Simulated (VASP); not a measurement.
# Ca₆F₁₁: nudged elastic band

Ca₆F₁₁, defect, 17 atoms in the cell. PBE, nudged elastic band; PAW potentials Ca_sv, F (PBE set).

Path: a F atom hops into a neighbouring F vacancy; Moving images: 1; Charge of the cell: 1.

## Input

INCAR.step1:
```
SYSTEM = Ca6F11
PREC     = Normal         ! precision mode
ENCUT    = 400            ! plane-wave cutoff, eV
EDIFF    = 1E-6           ! SCF threshold, eV
ISMEAR   = 0              ! smearing method
SIGMA    = 0.05           ! smearing width, eV
LREAL    = .False.        ! projectors in reciprocal space
LASPH    = .True.         ! aspherical terms in the spheres
NELM     = 100            ! most SCF steps
ALGO     = Normal         ! electronic algorithm
LWAVE    = .False.        ! write WAVECAR
LCHARG   = .False.        ! write CHGCAR
ISYM     = 0            
NELECT   = 136.0        
IBRION   = 2              ! ionic algorithm
NSW      = 100            ! ionic steps
ISIF     = 2              ! what is computed and relaxed
EDIFFG   = -0.02          ! ionic threshold
POTIM    = 0.5            ! step
KPAR     = 8             
```

INCAR.step3, as INCAR.step1 but for:
```
- IBRION = 2
- NSW = 100
- ISIF = 2
- EDIFFG = -0.02
- POTIM = 0.5
+ IBRION = 1
+ POTIM = 0.3
+ NSW = 200
+ EDIFFG = -0.05
+ SPRING = -5
+ IMAGES = 1
```

KPOINTS:
```
k-points
0
Gamma
  4 4 4
```

00/POSCAR:
```
Ca6F11
1.0
    0.0000000000      2.7310000000      2.7310000000
    5.4620000000      0.0000000000      5.4620000000
    8.1930000000      8.1930000000      0.0000000000
Ca F
6 11
Direct
    0.9851603062      0.0117344341      0.0020682994
    0.0169632842      0.9822354383      0.3339191319
    0.9954075350      0.0022912836      0.6682109543
    0.0115970061      0.5100380669      0.9855808078
    0.9773587144      0.5075082128      0.3435101077
    0.0002231544      0.4978938796      0.6678907540
    0.7494035101      0.3731154487      0.5849755465
    0.7553681339      0.3792583893      0.9102930071
    0.7584424821      0.8681085468      0.2490676210
    0.7592118083      0.8817592804      0.5725431937
    0.7272347582      0.8728178625      0.9332635136
    0.2041825383      0.1505492546      0.0969202436
    0.2647038814      0.1565920032      0.3856537492
    0.2534378347      0.1169214041      0.7532246638
    0.2656139240      0.5702216978      0.1093551071
    0.2787307564      0.6084243145      0.4086607178
    0.2469603724      0.6355304829      0.7448625815
```

01/POSCAR:
```
Ca6F11
1.0
    0.0000000000      2.7310000000      2.7310000000
    5.4620000000      0.0000000000      5.4620000000
    8.1930000000      8.1930000000      0.0000000000
Ca F
6 11
Direct
    1.0236469971     -0.0059651549     -0.0075972039
    0.0321094356      0.9676324147      0.3384628349
    1.0206325806     -0.0070818359      0.6611892667
    0.0134276653      0.5150535461      0.9831106566
    1.0106965281      0.4879602998      0.3318946439
    0.0122452856      0.4910389372      0.6634581257
    0.7656066097      0.3692819455      0.5756114124
    0.7744992458      0.3528061059      0.9234595823
    0.7651564559      0.8878094543      0.2237018944
    0.7752606518      0.8643162567      0.5752157065
    0.7180559022      0.8835032662      0.9268393946
    0.0106798672      0.2483019126      0.1654747359
    0.2637543426      0.1345163981      0.3958262475
    0.2556393498      0.1163871340      0.7452040539
    0.2624777190      0.5968738219      0.0900437211
    0.2884320854      0.6083978966      0.4003897655
    0.2622329137      0.6198929096      0.7496651866
```

02/POSCAR:
```
Ca6F11
1.0
    0.0000000000      2.7310000000      2.7310000000
    5.4620000000      0.0000000000      5.4620000000
    8.1930000000      8.1930000000      0.0000000000
Ca F
6 11
Direct
    1.0520531901     -0.0222139824     -0.0199808677
    0.0178148741      0.9752558622      0.3379486445
    1.0291885133     -0.0125997654      0.6556387265
    0.0124483238      0.5030588788      0.9896102595
    1.0442514679      0.4735595412      0.3214611955
    0.0340043157      0.4830027236      0.6553184731
    0.7759740980      0.3683725734      0.5703047175
    0.7647078892      0.3287023141      0.9378755495
    0.7637976013      0.9150726841      0.2141742759
    0.7824514457      0.8497636964      0.5786667602
    0.7506808498      0.8768698023      0.9148688033
   -0.1747707646      0.3347447731      0.2266092223
    0.2740437942      0.1060355869      0.4132363885
    0.2800082358      0.1121786474      0.7385538840
    0.2709690809      0.6171856256      0.0744618908
    0.3021771348      0.6124761807      0.3902658555
    0.2701999499      0.6035348579      0.7509862210
```

POSCAR.step1:
```
Ca6F11
1.0
    0.0000000000      2.7310000000      2.7310000000
    5.4620000000      0.0000000000      5.4620000000
    8.1930000000      8.1930000000      0.0000000000
Ca F
6 11
Direct
    0.0000000000      0.0000000000      0.0000000000
    0.0000000000      0.0000000000      0.3333333333
    0.0000000000      0.0000000000      0.6666666667
    0.0000000000      0.5000000000      0.0000000000
    0.0000000000      0.5000000000      0.3333333333
    0.0000000000      0.5000000000      0.6666666667
    0.7500000000      0.3750000000      0.5833333333
    0.7500000000      0.3750000000      0.9166666667
    0.7500000000      0.8750000000      0.2500000000
    0.7500000000      0.8750000000      0.5833333333
    0.7500000000      0.8750000000      0.9166666667
    0.2500000000      0.1250000000      0.0833333333
    0.2500000000      0.1250000000      0.4166666667
    0.2500000000      0.1250000000      0.7500000000
    0.2500000000      0.6250000000      0.0833333333
    0.2500000000      0.6250000000      0.4166666667
    0.2500000000      0.6250000000      0.7500000000
```

POSCAR.step2:
```
Ca6F11
1.0
    0.0000000000      2.7310000000      2.7310000000
    5.4620000000      0.0000000000      5.4620000000
    8.1930000000      8.1930000000      0.0000000000
Ca F
6 11
Direct
    0.0000000000      0.0000000000      0.0000000000
    0.0000000000      0.0000000000      0.3333333333
    0.0000000000      0.0000000000      0.6666666667
    0.0000000000      0.5000000000      0.0000000000
    0.0000000000      0.5000000000      0.3333333333
    0.0000000000      0.5000000000      0.6666666667
    0.7500000000      0.3750000000      0.5833333333
    0.7500000000      0.3750000000      0.9166666667
    0.7500000000      0.8750000000      0.2500000000
    0.7500000000      0.8750000000      0.5833333333
    0.7500000000      0.8750000000      0.9166666667
   -0.2500000000      0.3750000000      0.2500000000
    0.2500000000      0.1250000000      0.4166666667
    0.2500000000      0.1250000000      0.7500000000
    0.2500000000      0.6250000000      0.0833333333
    0.2500000000      0.6250000000      0.4166666667
    0.2500000000      0.6250000000      0.7500000000
```

Commands (each step's output is kept before the next begins):
```
cat potpaw_PBE.64/Ca_sv/POTCAR potpaw_PBE.64/F/POTCAR > POTCAR
cp INCAR.step1 INCAR
cp POSCAR.step1 POSCAR
mpirun -np 8 vasp_std > vasp.out
cp POSCAR.step2 POSCAR
mpirun -np 8 vasp_std > vasp.out
# 00 and 02 hold the relaxed ends, the second shifted as a whole so that the mean position stays; the images between are interpolated (pair-distance (IDPP), then moved at random by about 0.03 A so that the hop can leave its symmetric line)
cp INCAR.step3 INCAR
mpirun -np 8 vasp_std > vasp.out
```

## Result

- Barrier (eV): 0.341
- Barrier of the reverse step (eV): 0.341
- Energy of the second end over the first (eV): 0.000
- Top of the path (share of its length): 0.50
- Length of the path (Å): 2.46
- Steps of the band: 12
- Ionic steps, all stages: 52
- Electronic steps, all stages: 469

Energy along the relaxed band:

| Image | Distance along the path (Å) | Energy above the first end (eV) | Slope along the path (eV/Å) | Largest force across the path (eV/Å) |
|---|---|---|---|---|
| 0 | 0.000 | 0.000 | relaxed end |  |
| 1 | 1.232 | 0.341 | -0.002 | 0.042 |
| 2 | 2.458 | 0.000 | relaxed end |  |

The cell is CaF2 (18 atoms) with one F atom missing.

The two ends have the same energy within 0.01 eV.

Limits: the cell holds 17 atoms, so the vacancy or interstitial meets its own images and the barrier isn't that of a lone defect; the cell is charged against a uniform background; the barrier compares two equally charged cells; the middle image stays on the straight, symmetric line between the sites; a way around it wasn't tried; a single image in the middle can't show two humps with a dip between them, and says nothing of the springs.

VASP 6.6.1 took 1239 s on 8 cores (Intel Xeon 6975P-C (Granite Rapids)), a shared host.
